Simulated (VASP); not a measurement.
Calculation: PBE GGA, VASP's PBE PAW potentials (set 64) (plane waves; VASP 6.6.1).

Gaps are without spin-orbit coupling.

```
Quantity                                             Result
---------------------------------------------  ------------
volume per atom                                7.99 Å³/atom
band gap (over mesh and band path)                  2.97 eV
smallest direct gap (over mesh and band path)       2.97 eV
Hill bulk modulus                                  36.4 GPa
Hill shear modulus                                 43.5 GPa
```

Problem. Which relaxed crystal gives these values?
A) ZrS2, P-3m1 (164)
B) Se, P3_121 (152)
C) LiH, Fm-3m (225)
D) TlBr, Pm-3m (221)

Solution. C, LiH, Fm-3m (225)
